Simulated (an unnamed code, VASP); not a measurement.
# NbTe2 in two plane-wave programs, part 2 of 2

Wanted: the spread between two codes on one cell, functional and k mesh. The structure shown is the end of the unnamed-code relaxation below.

VASP 6.6.1 and the unnamed code.

So far: The starting structure; the unnamed code: relaxation, PBE; VASP: single point, PBE, pair 1; Comparison.

## 6. VASP: single point, PBE, pair 2

Level of this step: PBE; plane waves and PAW (Nb_sv, Te) (VASP).

The same cell, functional, mesh and smearing now go to VASP, with its own data sets.

Contents of INCAR:

```
SYSTEM = NbTe2
PREC = Accurate
ENCUT = 400
EDIFF = 1E-06
NELM = 120
ISMEAR = 1
SIGMA = 0.15
LREAL = .FALSE.
ALGO = Normal
GGA = PE
NBANDS = 18
LASPH = .TRUE.
LORBIT = 11
LWAVE = .FALSE.
LCHARG = .FALSE.
ISIF = 2
LDIPOL = .TRUE.
IDIPOL = 3
DIPOL = 0.5 0.5 0.323
LVHAR = .TRUE.
GGA_COMPAT = .FALSE.
NELMDL = -8
KPAR = 2
```

Contents of POSCAR:

```
NbTe2
1.0
    3.6941741295      0.0000000000      0.0000000000
   -1.8470870647      3.1992486421      0.0000000000
    0.0000000000      0.0000000000     31.0000000000
Nb Te
1 2
Direct
    0.3333333333      0.6666666667      0.3225806452
    0.6666666667      0.3333333333      0.3819730431
    0.6666666667      0.3333333333      0.2631882473
```

Contents of KPOINTS:

```
Automatic mesh
0
Gamma
18 18 1
0 0 0
```

The projector-augmented-wave data sets are Nb_sv and Te (PBE family, release 64).

The run is started by

```console
$ mpirun -np 2 vasp_std
```

Numbers of over 12 decimals in the logs are rounded to 6 here.

The log of the run:

```text
[... set-up lines as in an earlier step ...]
 entering main loop
       N       E                     dE             d eps       ncg     rms          rms(c)
DAV:   1     0.127739236818E+03    0.12774E+03   -0.95948E+03  1852   0.801E+02
DAV:   2    -0.291661889830E+01   -0.13066E+03   -0.12782E+03  1840   0.211E+02
DAV:   3    -0.182586101494E+02   -0.15342E+02   -0.15233E+02  2648   0.600E+01
DAV:   4    -0.186261950395E+02   -0.36758E+00   -0.36471E+00  1834   0.106E+01
[...]
DAV:  24    -0.177765832358E+02   -0.29197E-05   -0.74825E-08  1224   0.114E-03    0.469E-04
DAV:  25    -0.177765854363E+02   -0.22006E-05   -0.39699E-08  1038   0.649E-04    0.246E-04
DAV:  26    -0.177765861487E+02   -0.71239E-06   -0.81496E-09   860   0.496E-04
   1 F= -.17776586E+02 E0= -.17775287E+02  d E =-.389737E-02
```

OUTCAR, selected parts (step 6):

```text
  Total       -0.1043578     -0.1043578     -0.0836043     -0.0000000      0.0000000      0.0000000
  in kB       -0.4563610     -0.4563610     -0.3656049     -0.0000000      0.0000000      0.0000000
  external PRESSURE =      -0.4261090 kB  Pullay stress =       0.0000000 kB

 POSITION                                       TOTAL-FORCE (eV/Angst)
 -----------------------------------------------------------------------------------
     -0.00000      2.13283     10.00000         0.000000     -0.000000      0.000000
      1.84709      1.06642     11.84116        -0.000000      0.000000     -0.000447
      1.84709      1.06642      8.15884        -0.000000      0.000000      0.000447
 -----------------------------------------------------------------------------------
    total drift:                                0.000001     -0.000000      0.000054

  FREE ENERGIE OF THE ION-ELECTRON SYSTEM (eV)
  ---------------------------------------------------
  free  energy   TOTEN  =       -17.7765861487 eV

  energy  without entropy=      -17.7726887771  energy(sigma->0) =      -17.77528702

[... 3 further parts left out ...]
[key lines of the parts left out:]
E-fermi :  -2.2962
```

The run ends at a pressure of -0.04 GPa, with forces up to 4.5e-4 eV/Å.

## 7. Comparison

What differs besides the data sets and the points named for the pairs above, as far as they apply: the data sets hold 45 valence electrons in the unnamed code (on its default PAW (the set named soft_2) files) and 25 in VASP; the cutoff is 420 eV in the unnamed code and 400 eV in VASP. Total energies have different zeros and are not compared.

Where the cell holds vacuum, a pressure given here is an average over it and none of the material.

## 8. The unnamed code: relaxation, PBE

This run makes the geometry at which the two programs are then compared. This pair takes another cell of the material, with 6 atoms against 3 for the pair before.

The structure compared here is the end of the unnamed-code relaxation.

Contents of input.yaml:

```yaml
crystal:
  lattice:
    - [3.6841522052, 0.0, 0.0]
    - [1.0e-10, 6.4216383684, 0.0]
    - [0.0, 0.0, 31.0]
  atoms:
    - { symbol: Nb, position: [0.0, 0.3234656569, 0.3225806452] }
    - { symbol: Nb, position: [0.5, 0.8440932264, 0.3225806452] }
    - { symbol: Te, position: [0.5, 0.1676230546, 0.383148718] }
    - { symbol: Te, position: [0.0, 0.6652641704, 0.380644051] }
    - { symbol: Te, position: [0.5, 0.1676230546, 0.2620125724] }
    - { symbol: Te, position: [0.0, 0.6652641704, 0.2645172394] }
  periodic: [true, true, false]
kpoints:
  mp_grid: { grid: [10, 6, 1] }
hamiltonian:
  xc: pbe
scf:
  occupations: { method: methfessel_paxton, width: 0.15 }
output:
  forces: true
  stress: true
  eigenvalues: true
relax:
  adjacent_minimum: "off"
  f_tol: 0.001
  max_steps: 60
  cell: { stress_2d_tol: 0.002 }
```

The run is started by

```console
$ dft run input.yaml --threads 8 --pin off --max-ram 14336MiB --backend cpu --events-out ev --progress --plain --runs-dir out
```

The log of the run:

```text
[...]
Crystal: 6 atoms, lattice volume = 733.407 Å³
Basis set: ecut = 420 eV, 14387 PW (Γ), exchange–correlation on 50×90×432 points (8 copies of the dense FFT grid, shifted against one another)
Bands: 54, of which v1, the nominal top of the filled ones, is band 45 counted from 1 (44 counted from 0)
Symmetry: 4 space group operations
[...]
k-points: 24 of 60 (time reversal used)
[...]
cell:  # Å, volume = 733.4272 Å³
    - [3.684083, -2.8684918649582534e-11, 0.0]
    - [5.000230680665437e-11, 6.421935, 0.0]
    - [0.0, 0.0, 31.0]
  atoms:
    - { symbol: Nb, position: [0, 0.323468, 0.322581] }
    - { symbol: Nb, position: [0.5, 0.844109, 0.322581] }
    - { symbol: Te, position: [0.500000, 0.167625, 0.383149] }
    - { symbol: Te, position: [0, 0.665253, 0.380645] }
    - { symbol: Te, position: [0.500000, 0.167625, 0.262012] }
    - { symbol: Te, position: [0, 0.665253, 0.264516] }
[key lines of the parts left out:]
SCF converged after 10 iterations
Free energy (F): -37026.954547 eV
Fermi energy:    -5.025391 eV
P = ½ c Tr σ = -0.0008 N/m
```

Wall time 49 s (8 threads of Arm Neoverse V2, shared host); peak memory 2.2 GiB.

## 9. VASP: single point, PBE, pair 3

The same cell, functional, mesh and smearing now go to VASP, with its own data sets.

INCAR, as its differences from that of step 6:

```diff
@@ -10,3 +10,3 @@
 GGA = PE
-NBANDS = 18
+NBANDS = 31
 LASPH = .TRUE.
```

Contents of POSCAR:

```
NbTe2
1.0
    3.6840834839      0.0000000000      0.0000000000
    0.0000000001      6.4219346380      0.0000000000
    0.0000000000      0.0000000000     31.0000000000
Nb Te
2 4
Direct
    0.0000000000      0.3234676746      0.3225806452
    0.5000000000      0.8441092806      0.3225806452
    0.5000000000      0.1676252708      0.3831494356
    0.0000000000      0.6652529182      0.3806452903
    0.5000000000      0.1676252708      0.2620118548
    0.0000000000      0.6652529182      0.2645160001
```

Contents of KPOINTS:

```
Automatic mesh
0
Gamma
10 6 1
0 0 0
```

The run is started by

```console
$ mpirun -np 2 vasp_std
```

The log of the run:

```text
[banner, memory and clock lines left out]
running    2 mpi-ranks, on    1 nodes
[...]
LDA part: xc-table for (Slater+PW92), standard interpolation
 POSCAR, INCAR and KPOINTS ok, starting setup
[...]
entering main loop
       N       E                     dE             d eps       ncg     rms          rms(c)
DAV:   1     0.369609249990E+03    0.36961E+03   -0.18175E+04  1968   0.955E+02
DAV:   2     0.110193326674E+02   -0.35859E+03   -0.35138E+03  2107   0.270E+02
DAV:   3    -0.328206042014E+02   -0.43840E+02   -0.43358E+02  2209   0.883E+01
DAV:   4    -0.371935766175E+02   -0.43730E+01   -0.43379E+01  2624   0.269E+01
[...]
DAV:  29    -0.355568445125E+02   -0.28979E-05   -0.47677E-08  1220   0.861E-04    0.275E-04
DAV:  30    -0.355568457895E+02   -0.12770E-05   -0.24061E-08  1171   0.690E-04    0.281E-04
DAV:  31    -0.355568463151E+02   -0.52561E-06   -0.75805E-09  1178   0.511E-04
   1 F= -.35556846E+02 E0= -.35556091E+02  d E =-.226638E-02
```

From OUTCAR (step 9):

```text
  Total       -0.2184238     -0.2152226     -0.1719996     -0.0000000      0.0000000      0.0000000
  in kB       -0.4771484     -0.4701553     -0.3757345     -0.0000000      0.0000000      0.0000000
  external PRESSURE =      -0.4410127 kB  Pullay stress =       0.0000000 kB

 POSITION                                       TOTAL-FORCE (eV/Angst)
 -----------------------------------------------------------------------------------
      0.00000      2.07729     10.00000        -0.000000     -0.004050     -0.000000
      1.84204      5.42081     10.00000         0.000000      0.003712     -0.000000
      1.84204      1.07648     11.87763        -0.000000     -0.000458     -0.002437
      0.00000      4.27221     11.80000         0.000000      0.000627     -0.000493
      1.84204      1.07648      8.12237        -0.000000     -0.000458      0.002437
      0.00000      4.27221      8.20000         0.000000      0.000627      0.000493
 -----------------------------------------------------------------------------------
    total drift:                               -0.000000     -0.000157      0.000081

  FREE ENERGIE OF THE ION-ELECTRON SYSTEM (eV)
  ---------------------------------------------------
  free  energy   TOTEN  =       -35.5568463151 eV

  energy  without entropy=      -35.5545799339  energy(sigma->0) =      -35.55609085

[... 3 further parts left out ...]
[key lines of the parts left out:]
E-fermi :  -2.3107
```

The run ends at a pressure of -0.04 GPa, with forces up to 0.0040 eV/Å.

## 10. Side by side

What differs besides the data sets and the points named for the pairs above, as far as they apply: the data sets hold 90 valence electrons in the unnamed code (on its default PAW (the set named soft_2) files) and 50 in VASP. Total energies have different zeros and are not compared.

The largest component of a force difference here is 4 meV/Å. Where the cell holds vacuum, a pressure given here is an average over it and none of the material.

## 11. What came out

| Item | Value |
| --- | --- |
| r.m.s. force difference (single point, PBE, pair 1) | 0.41 meV/Å |
| r.m.s. force difference (single point, PBE, pair 2) | 0.38 meV/Å |
| r.m.s. force difference (single point, PBE, pair 3) | 1.5 meV/Å |

In words: The r.m.s. force difference is 1.5 meV/Å (single point, PBE, pair 3), within the 12 meV/Å picked in this series as the mark of a large difference. The data sets hold unlike numbers of valence electrons (45 in the unnamed code and 25 in VASP and 90 in the unnamed code and 50 in VASP), so part of the differences may come from the potentials. 3 further pairs of this series are not shown here. Such differences can come from data sets, numerical settings and the points named under the comparisons, not from the functional's error against experiment.

[Lines on the potential files, build, host, timing and source positions are cut from VASP's logs without a mark.]

[Logs are printed without paths, hosts, clocks, repeated set-up lines and the standing remarks that a program may print on its own settings, such as how far it seeks lower states.]

[Hosts, paths, dates, database ids (printed as entryN), source tags and the programs' standing remarks are cut or masked in the printed files.]

[VASP runs that did not converge can be left out without a line of their own.]
